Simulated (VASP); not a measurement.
Calculation: PBEsol GGA, VASP's PBE PAW potentials (set 64) (plane waves; VASP).

VASP ran on this input.

**KPOINTS**
```
Automatic mesh
0
Gamma
5 5 5
0 0 0
```

### INCAR
```
SYSTEM = K2S
PREC = Accurate
ENCUT = 530
EDIFF = 1E-7
NELM = 100
ALGO = Normal
LREAL = .FALSE.
LASPH = .TRUE.
ISMEAR = 0
SIGMA = 0.05
GGA = PS
LWAVE = .FALSE.
LCHARG = .FALSE.
IBRION = 6
ISIF = 3
NFREE = 2
POTIM = 0.015
NSW = 1
```

POSCAR:
```
K2S
5.1865270
  0.0000000000   0.7071068177   0.7071068177
  0.7071068177   0.0000000000   0.7071068177
  0.7071068177   0.7071068177   0.0000000000
K S
2 1
Direct
  0.2500000000   0.2500000000   0.2500000000
  0.7500000000   0.7500000000   0.7500000000
  0.0000000000   0.0000000000   0.0000000000
```

POTCAR, in this order: K_sv S (PBE.64 set). Program: vasp_std.

Output

### OUTCAR
```


 TOTAL ELASTIC MODULI (kBar)
 Direction    XX          YY          ZZ          XY          YZ          ZX
 --------------------------------------------------------------------------------
 XX         365.6022    123.9825    123.9825      0.0000     -0.0000      0.0000
 YY         123.9825    365.6022    123.9825     -0.0000      0.0000      0.0000
 ZZ         123.9825    123.9825    365.6022      0.0000     -0.0000      0.0000
 XY           0.0000     -0.0000      0.0000     90.4425     -0.0000     -0.0000
 YZ          -0.0000      0.0000     -0.0000     -0.0000     90.4425      0.0000
 ZX           0.0000      0.0000      0.0000     -0.0000      0.0000     90.4425
 --------------------------------------------------------------------------------
```
(Selected blocks of OUTCAR.)

The compound is K2S in the antifluorite structure. It was relaxed first.
